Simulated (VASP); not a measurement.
Output of a VASP run:

File OSZICAR:
```
       N       E                     dE             d eps       ncg     rms          rms(c)
DAV:   1     0.509385850019E+03    0.50939E+03   -0.30936E+04  3280   0.113E+03
DAV:   2    -0.444152195907E+02   -0.55380E+03   -0.53954E+03  3024   0.381E+02
DAV:   3    -0.715454707586E+02   -0.27130E+02   -0.26490E+02  3289   0.774E+01
DAV:   4    -0.720878782107E+02   -0.54241E+00   -0.54076E+00  3280   0.102E+01
DAV:   5    -0.720992164155E+02   -0.11338E-01   -0.11333E-01  3553   0.143E+00    0.348E+01
DAV:   6    -0.692436215094E+02    0.28556E+01   -0.23620E+01  3153   0.275E+01    0.794E+00
DAV:   7    -0.688197821713E+02    0.42384E+00   -0.41081E+00  3163   0.129E+01    0.815E+00
DAV:   8    -0.687707588295E+02    0.49023E-01   -0.20689E+00  3210   0.973E+00    0.487E+00
DAV:   9    -0.686063296713E+02    0.16443E+00   -0.69993E-01  3216   0.599E+00    0.636E-01
DAV:  10    -0.686078597356E+02   -0.15301E-02   -0.36245E-02  3192   0.137E+00    0.473E-01
DAV:  11    -0.686066873358E+02    0.11724E-02   -0.86089E-03  3217   0.896E-01    0.318E-01
DAV:  12    -0.686064975824E+02    0.18975E-03   -0.29538E-03  3134   0.431E-01    0.118E-01
DAV:  13    -0.686063965137E+02    0.10107E-03   -0.68296E-04  3149   0.257E-01    0.493E-02
DAV:  14    -0.686063817436E+02    0.14770E-04   -0.13224E-04  3212   0.110E-01    0.301E-02
DAV:  15    -0.686063790704E+02    0.26732E-05   -0.14492E-05  3189   0.335E-02    0.819E-03
DAV:  16    -0.686063787639E+02    0.30653E-06   -0.12091E-06  1646   0.684E-03
   1 F= -.68606379E+02 E0= -.68605657E+02  d E =-.144337E-02
```

File OUTCAR:
```
------------------------ aborting loop because EDIFF is reached ----------------------------------------
  FORCE on cell =-STRESS in cart. coord.  units (eV):
  Direction    XX          YY          ZZ          XY          YZ          ZX
  --------------------------------------------------------------------------------------
  Total        0.5096950     -1.0889932     -0.3360732      0.1312883      0.2938961     -0.6339254
  in kB        7.8225005    -16.7132280     -5.1578539      2.0149362      4.5105447     -9.7291150
  external PRESSURE =      -4.6828605 kB  Pullay stress =       0.0000000 kB
  volume of cell :      104.39
      direct lattice vectors                 reciprocal lattice vectors
     4.708600000  0.000000000  0.000000000     0.212377352  0.000000000  0.000000000
     0.000000000  4.708600000  0.000000000     0.000000000  0.212377352  0.000000000
     0.000000000  0.000000000  4.708600000     0.000000000  0.000000000  0.212377352
 POSITION                                       TOTAL-FORCE (eV/Angst)
 -----------------------------------------------------------------------------------
      0.78166      1.56130      3.15789        -0.538452      0.349838     -0.731752
      1.48795      3.12459      0.84056         2.368667     -0.343966     -1.814674
      3.07591      0.76338      1.62132         0.326976     -0.033373     -0.593668
      4.04529      3.99114      3.88606        -0.952134     -0.494471      0.011483
      4.16224      2.91086      1.66320        -2.830463      0.864622      1.753707
      2.91515      1.78282      4.07488         1.679359     -0.410334      0.368335
      1.69043      4.03253      2.96406         1.421067      1.097578      0.797523
      0.67578      0.66780      0.62643        -1.475019     -1.029893      0.209046
 -----------------------------------------------------------------------------------
    total drift:                               -0.000014      0.000041     -0.000541
  FREE ENERGIE OF THE ION-ELECTRON SYSTEM (eV)
  ---------------------------------------------------
  free  energy   TOTEN  =       -68.6063787639 eV

  energy  without entropy=      -68.6049353944  energy(sigma->0) =      -68.60565708
```
(Selected blocks of OUTCAR.)

### POSCAR
```
SiRu
1
    4.7086000000     0.0000000000     0.0000000000
    0.0000000000     4.7086000000     0.0000000000
    0.0000000000     0.0000000000     4.7086000000
Si Ru
4 4
Direct
  0.1660070000   0.3315840000   0.6706650000
  0.3160060000   0.6635920000   0.1785160000
  0.6532530000   0.1621240000   0.3443310000
  0.8591270000   0.8476270000   0.8253110000
  0.8839650000   0.6182010000   0.3532250000
  0.6191120000   0.3786300000   0.8654120000
  0.3590090000   0.8564170000   0.6295000000
  0.1435210000   0.1418260000   0.1330400000
```

Q: Write an INCAR and KPOINTS that could have produced this output.

A: Several could match; the one computed here: the input of the run itself, PBEsol GGA, plane waves, VASP's PBE PAW potentials (set 64).

**INCAR**
```
# general
SYSTEM =SiRu
PREC   =Accurate
ENCUT  =300
LREAL  =.FALSE.   # projection in real space or not
LASPH  =.TRUE.   # aspherical one-centre terms

# electronic loop
EDIFF  =1E-6
NELM   =100
ALGO   =Normal
LMAXMIX=4   # l cut-off of mixed one-centre charges

# smearing
ISMEAR =0
SIGMA  =0.05   # width (eV)

# functional
GGA    =PS

# ions
ISIF   =2   # forces and stress, cell fixed

# output
LWAVE  =.FALSE.
LCHARG =.FALSE.
```

File KPOINTS:
```
Automatic mesh
0
Gamma
4 4 4
0.5 0.5 0.5
```

POTCAR, in this order: Si Ru_pv (PBE.64 set). Program: vasp_std.

At this cut-off the stress carries a Pulay error, which pulls relaxed volumes low.

The structure comes from a computed database's SiRu entry; how it stands against other phases isn't given here. The cell was not relaxed at this level, atoms are displaced from their ideal sites.
